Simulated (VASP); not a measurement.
All values below come from PBE GGA, VASP's PBE PAW potentials (set 64) (plane waves; VASP 6.6.1).

VASP input:

**INCAR**
```
ALGO  =  Normal
EDIFF  =  1E-6
ENCUT  =  400
GGA  =  PE
ISIF  =  2
ISMEAR  =  1
LASPH  =  T
LCHARG  =  F
LMAXMIX  =  6
LREAL  =  F
LWAVE  =  F
NELM  =  100
PREC  =  Accurate
SIGMA  =  0.1
SYSTEM  =  CuAu
```

KPOINTS:
```
Automatic mesh
0
Gamma
12 12 9
0 0 0
```

POSCAR:
```
CuAu
1
    2.8216350000     0.0000000000     0.0000000000
    0.0000000000     2.8129030000     0.0000000000
    0.0000000000     0.0000000000     3.6728890000
Cu Au
1 1
Direct
  0.0000000000   0.0000000000   0.0000000000
  0.5176750000   0.5000000000   0.5000000000
```

POTCAR, in this order: Cu Au (PBE.64 set). Program: vasp_std.

Unless said otherwise, spin-orbit coupling is left out, though it shifts the bands of the heavy elements here.

Problem. What does the run give for the energy per atom (σ→0), pressure, largest force, band gap (on the k-mesh)?

Solution. 
```
Item                                                        Result
------------------------  ----------------------------------------
energy per atom (σ→0)                               -3.522 eV/atom
band gap (on the k-mesh)  none (metal, semimetal or under 0.01 eV)
pressure                                                  4.27 GPa
largest force                                           0.179 eV/Å
```

OSZICAR:
```
...
DAV:   7    -0.710817584998E+01    0.41382E+00   -0.32039E+00  9243   0.913E+01    0.585E+00
DAV:   8    -0.705140705584E+01    0.56769E-01   -0.25044E-01 10155   0.132E+01    0.287E+00
DAV:   9    -0.704402103363E+01    0.73860E-02   -0.28713E-02 11305   0.424E+00    0.243E-01
DAV:  10    -0.704326810781E+01    0.75293E-03   -0.59497E-03 10784   0.121E+00    0.126E-01
DAV:  11    -0.704324317056E+01    0.24937E-04   -0.25328E-04 11228   0.426E-01    0.396E-02
DAV:  12    -0.704323454289E+01    0.86277E-05   -0.31471E-05 11133   0.195E-01    0.393E-03
DAV:  13    -0.704323407893E+01    0.46396E-06   -0.93754E-07  5194   0.948E-03
   1 F= -.70432341E+01 E0= -.70431011E+01  d E =-.399082E-03
```

The compound is CuAu in the L1_0 structure. The cell was not relaxed at this level, atoms are displaced from their ideal sites.
